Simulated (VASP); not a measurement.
# ReI3 (Pm-3m) in VASP: single point with PBEsol

Aim: the single point of ReI3 with PBEsol.

Program: VASP 6.6.1. These are calculated values, not measurements. Logs are shortened: lines on timing, memory, paths and dates and some standing lists are left out, and cuts for length are marked.

## 1. The cell of the first run

The structure is cubic, space group Pm-3m (No. 221). Conventional cell: a = 5.458 Å, b = 5.458 Å, c = 5.458 Å, α = 90.00°, β = 90.00°, γ = 90.00°. Re (site symmetry m-3m) has 6 I at 2.73 Å within 3.6 Å. Within 3.6 Å of I (site symmetry 4/mmm) lie 2 Re at 2.73 Å.

## 2. Single point, PBEsol, collinear spin

POSCAR reads:

```
ReI3
1.0
    5.4583147818      0.0000000000      0.0000000000
    0.0000000000      5.4583147818      0.0000000000
    0.0000000000      0.0000000000      5.4583147818
Re I
1 3
Direct
    0.0000000000      0.0000000000      0.0000000000
    0.5000000000      0.0000000000      0.0000000000
    0.0000000000      0.0000000000      0.5000000000
    0.0000000000      0.5000000000      0.0000000000
```

INCAR.step1 reads:

```
SYSTEM = ReI3
PREC     = Accurate       ! precision mode
ENCUT    = 520            ! plane-wave cutoff, eV
EDIFF    = 1E-6           ! SCF threshold, eV
ISMEAR   = 0              ! smearing method
SIGMA    = 0.05           ! smearing width, eV
LREAL    = .FALSE.        ! projectors in reciprocal space
LASPH    = .TRUE.         ! aspherical terms in the spheres
NELM     = 150            ! most SCF steps
ALGO     = Normal         ! electronic algorithm
ISIF     = 2              ! what is computed and relaxed
LWAVE    = .FALSE.        ! write WAVECAR
LCHARG   = .TRUE.         ! write CHGCAR
ISPIN    = 2              ! spin polarisation
MAGMOM   = 2.17 0 0 0     ! initial moments
LMAXMIX  = 4              ! l up to which the mixer works
GGA      = PS             ! functional
NBANDS   = 26             ! bands
```

KPOINTS.step1 reads:

```
regular mesh
0
G
  6 6 6
  0 0 0
```

INCAR.step2 reads:

```
SYSTEM = ReI3
PREC     = Accurate       ! precision mode
ENCUT    = 520            ! plane-wave cutoff, eV
EDIFF    = 1E-6           ! SCF threshold, eV
ISMEAR   = -5             ! smearing method
SIGMA    = 0.05           ! smearing width, eV
LREAL    = .FALSE.        ! projectors in reciprocal space
LASPH    = .TRUE.         ! aspherical terms in the spheres
NELM     = 150            ! most SCF steps
ALGO     = Normal         ! electronic algorithm
ISIF     = 2              ! what is computed and relaxed
LWAVE    = .FALSE.        ! write WAVECAR
LCHARG   = .FALSE.        ! write CHGCAR
ISPIN    = 2              ! spin polarisation
MAGMOM   = 2.17 0 0 0     ! initial moments
LORBIT   = 11             ! projections on sites
LMAXMIX  = 4              ! l up to which the mixer works
GGA      = PS             ! functional
NEDOS    = 2001           ! points of the DOS
ICHARG   = 11             ! starting density
```

KPOINTS.step2 reads:

```
regular mesh
0
G
  9 9 9
  0 0 0
```

Potentials or basis: VASP PAW PBE potentials, release 64 (Re, I).

The run is started by

```console
> cat potpaw_PBE.64/Re/POTCAR potpaw_PBE.64/I/POTCAR > POTCAR
> cp INCAR.step1 INCAR
> cp KPOINTS.step1 KPOINTS
> mpirun -np 1 vasp_std > vasp.out
> cp INCAR.step2 INCAR
> cp KPOINTS.step2 KPOINTS
> mpirun -np 1 vasp_std > vasp.out
```

OUTCAR:

```text
SYSTEM = ReI3
   PREC = Accurate
   ENCUT = 520
   EDIFF = 1E-6
   ISMEAR = -5
   LREAL = .FALSE.
   LASPH = .TRUE.
   NELM = 150
   ISIF = 2
   ISPIN = 2
   LORBIT = 11
   GGA = PS
   ICHARG = 11

 ion  position               nearest neighbor table
   1  0.000  0.000  0.000-   2 2.73   3 2.73   4 2.73   3 2.73   4 2.73   2 2.73
   2  0.500  0.000  0.000-   1 2.73   1 2.73
   3  0.000  0.000  0.500-   1 2.73   1 2.73
   4  0.000  0.500  0.000-   1 2.73   1 2.73

  LATTYP: Found a simple cubic cell.
 ALAT       =     5.4583147818

  Lattice vectors:

 A1 = (   5.4583147818,   0.0000000000,   0.0000000000)
 A2 = (   0.0000000000,   5.4583147818,   0.0000000000)
 A3 = (   0.0000000000,   0.0000000000,   5.4583147818)

Analysis of symmetry for initial positions (statically):
=====================================================================
 Subroutine PRICEL returns:
 Original cell was already a primitive cell.

 Routine SETGRP: Setting up the symmetry group for a
 simple cubic supercell.

 Subroutine GETGRP returns: Found 48 space group operations
 (whereof 48 operations were pure point group operations)
 out of a pool of 48 trial point group operations.

The static configuration has the point symmetry O_h .

Analysis of symmetry for dynamics (positions and initial velocities):
=====================================================================
 Subroutine PRICEL returns:
 Original cell was already a primitive cell.

 Routine SETGRP: Setting up the symmetry group for a
 simple cubic supercell.

 Subroutine GETGRP returns: Found 48 space group operations
 (whereof 48 operations were pure point group operations)
 out of a pool of 48 trial point group operations.

The dynamic configuration has the point symmetry O_h .

Analysis of structural, dynamic, and magnetic symmetry:
=====================================================================
 Subroutine PRICEL returns:
 Original cell was already a primitive cell.

 Routine SETGRP: Setting up the symmetry group for a
 simple cubic supercell.

 Subroutine GETGRP returns: Found 48 space group operations
 (whereof 48 operations were pure point group operations)
 out of a pool of 48 trial point group operations.

The overall configuration has the point symmetry O_h .

 Subroutine INISYM returns: Found 48 space group operations
 (whereof 48 operations are pure point group operations),
 and found     1 'primitive' translations

[... 122 lines left out ...]
  Fermi-wavevector in a.u.,A,eV,Ry     =   0.910756  1.721080 11.285724  0.829477
  Thomas-Fermi vector in A             =   2.034956
   LORBIT       =     11    0 simple, 1 ext, 2 COOP (PROOUT), +10 PAW based schemes
   GGA     = PS    functional components
   LHFCALC =     F    Hartree Fock is set to
   AEXX    =    0.0000 exact exchange contribution
   IVDW    =     0    specifies the selected vdW correction
   LEPSILON=     F    determine dielectric tensor
   LRPA    =     F    only Hartree local field effects (RPA)
 spin polarized calculation
 Fermi weights with tetrahedron method with Bloechl corrections
  energy-cutoff  :      520.00
  volume of cell :      162.62
 maximum number of plane-waves:      4405
 NGX is ok and might be reduce to    42

 number of electron      27.9999996 magnetization       2.9907837

 Free energy of the ion-electron system (eV)
  ---------------------------------------------------
  ext. energy  EPLUGINS =         0.00000000
  ---------------------------------------------------
  free energy    TOTEN  =       -15.97769611 eV

  energy without entropy =      -15.97769611  energy(sigma->0) =      -15.97769611

 E-fermi :   2.4411     XC(G=0):  -7.9068

 val. band max:        2.4745989138   @ k =   0.2222   0.2222   0.1111
 cond. band min:       2.4649466996   @ k =   0.3333   0.3333   0.1111
 fundamental gap:     -0.0096522142
 Fermi energy:         2.4411458809

 spin component 1

 k-point     1 :       0.0000    0.0000    0.0000
  band No.  band energies     occupation
      1     -11.3135      1.00000
      2     -10.1767      1.00000
      3     -10.1767      1.00000
      4      -1.9998      1.00000
      5      -1.9998      1.00000
      6      -1.9998      1.00000
[... 517 lines left out ...]
     18       7.4539      0.00000
     19       7.9973      0.00000

 [... further k-points ...]

 spin component 2

 k-point     1 :       0.0000    0.0000    0.0000
  band No.  band energies     occupation
      1     -11.1521      1.00000
      2     -10.0276      1.00000
      3     -10.0276      1.00000
      4      -1.8510      1.00000
      5      -1.8510      1.00000
      6      -1.8510      1.00000
[... 517 lines left out ...]
     18       7.8723      0.00000
     19       8.2552      0.00000

 [... further k-points ...]
[... 5 lines left out ...]
  --------------------------------------------------------------------------------------
  -------------------------------------------------------------------------------------
  Total        0.5774324      0.5774324      0.5774324      0.0000000      0.0000000      0.0000000
  in kB        5.6890010      5.6890010      5.6890010      0.0000000      0.0000000      0.0000000
  external PRESSURE =       5.6890010 kB  Pullay stress =       0.0000000 kB

 VOLUME and BASIS-vectors are now :
 -----------------------------------------------------------------------------
  energy-cutoff  :      520.00
  volume of cell :      162.62
      direct lattice vectors                 reciprocal lattice vectors
     5.458314782  0.000000000  0.000000000     0.183206730  0.000000000  0.000000000
     0.000000000  5.458314782  0.000000000     0.000000000  0.183206730  0.000000000
     0.000000000  0.000000000  5.458314782     0.000000000  0.000000000  0.183206730

 POSITION                                       TOTAL-FORCE (eV/Angst)
 -----------------------------------------------------------------------------------
      0.00000      0.00000      0.00000         0.000000      0.000000      0.000000
      2.72916      0.00000      0.00000         0.000000      0.000000      0.000000
      0.00000      0.00000      2.72916         0.000000      0.000000      0.000000
      0.00000      2.72916      0.00000         0.000000      0.000000      0.000000
 -----------------------------------------------------------------------------------
    total drift:                               -0.000000     -0.000000     -0.000000

  FREE ENERGIE OF THE ION-ELECTRON SYSTEM (eV)
  ---------------------------------------------------
  free  energy   TOTEN  =       -15.9776961124 eV

  energy  without entropy=      -15.9776961124  energy(sigma->0) =      -15.97769611

 total charge

# of ion       s       p       d       tot
------------------------------------------
    1        0.435   0.350   4.836   5.621
    2        1.505   2.747   0.041   4.293
    3        1.505   2.747   0.041   4.293
    4        1.505   2.747   0.041   4.293
--------------------------------------------------
tot          4.949   8.590   4.960  18.499

 magnetization (x)

# of ion       s       p       d       tot
------------------------------------------
    1        0.065   0.017   2.326   2.408
    2        0.013   0.098   0.014   0.126
    3        0.013   0.098   0.014   0.126
    4        0.013   0.098   0.014   0.126
--------------------------------------------------
tot          0.105   0.312   2.368   2.785
```

OSZICAR.step1:

```text
N       E                     dE             d eps       ncg     rms          rms(c)
DAV:   1     0.135796591662E+03    0.13580E+03   -0.10550E+04  3144   0.897E+02
DAV:   2    -0.640295677444E+01   -0.14220E+03   -0.13304E+03  3462   0.203E+02
DAV:   3    -0.164052113686E+02   -0.10002E+02   -0.99028E+01  3464   0.569E+01
DAV:   4    -0.166262913535E+02   -0.22108E+00   -0.22073E+00  3128   0.718E+00
DAV:   5    -0.166474254582E+02   -0.21134E-01   -0.21128E-01  3496   0.242E+00    0.198E+01
DAV:   6    -0.160522369568E+02    0.59519E+00   -0.36779E+00  3392   0.311E+01    0.772E+00
DAV:   7    -0.159972844324E+02    0.54953E-01   -0.70113E-01  3488   0.150E+01    0.574E+00
DAV:   8    -0.159911972507E+02    0.60872E-02   -0.64227E-02  3376   0.380E+00    0.134E+00
DAV:   9    -0.159904886398E+02    0.70861E-03   -0.16272E-02  3456   0.167E+00    0.325E-01
DAV:  10    -0.159904502225E+02    0.38417E-04   -0.12788E-03  2944   0.200E-01    0.118E-01
DAV:  11    -0.159904612513E+02   -0.11029E-04   -0.11759E-04  3536   0.140E-01    0.703E-02
DAV:  12    -0.159904644294E+02   -0.31781E-05   -0.20598E-05  3224   0.646E-02    0.461E-02
DAV:  13    -0.159904697141E+02   -0.52848E-05   -0.10459E-05  3072   0.332E-02    0.186E-02
DAV:  14    -0.159904711248E+02   -0.14106E-05   -0.69591E-07  1904   0.131E-02    0.627E-03
DAV:  15    -0.159904716549E+02   -0.53012E-06   -0.72568E-07  1992   0.620E-03
   1 F= -.15990472E+02 E0= -.15989136E+02  d E =-.267211E-02  mag=     2.9908
```

Run time: 3.3 min. Hardware: 1 thread of Intel Xeon Platinum 8488C (Sapphire Rapids), shared host; peak memory 0.4 GiB.

What came out:

```yaml
Net_moment: 2.99 μB per cell
Site_moments: Re +2.41; I +0.13 μB
Valence_electrons_inside_the_program's_atomic_spheres: Re 5.62; I 4.29
```

Caveat: the PAW data sets were made with another functional, which shifts forces and pressure a little; spin-orbit coupling is left out, which moves the levels of the heavy elements.
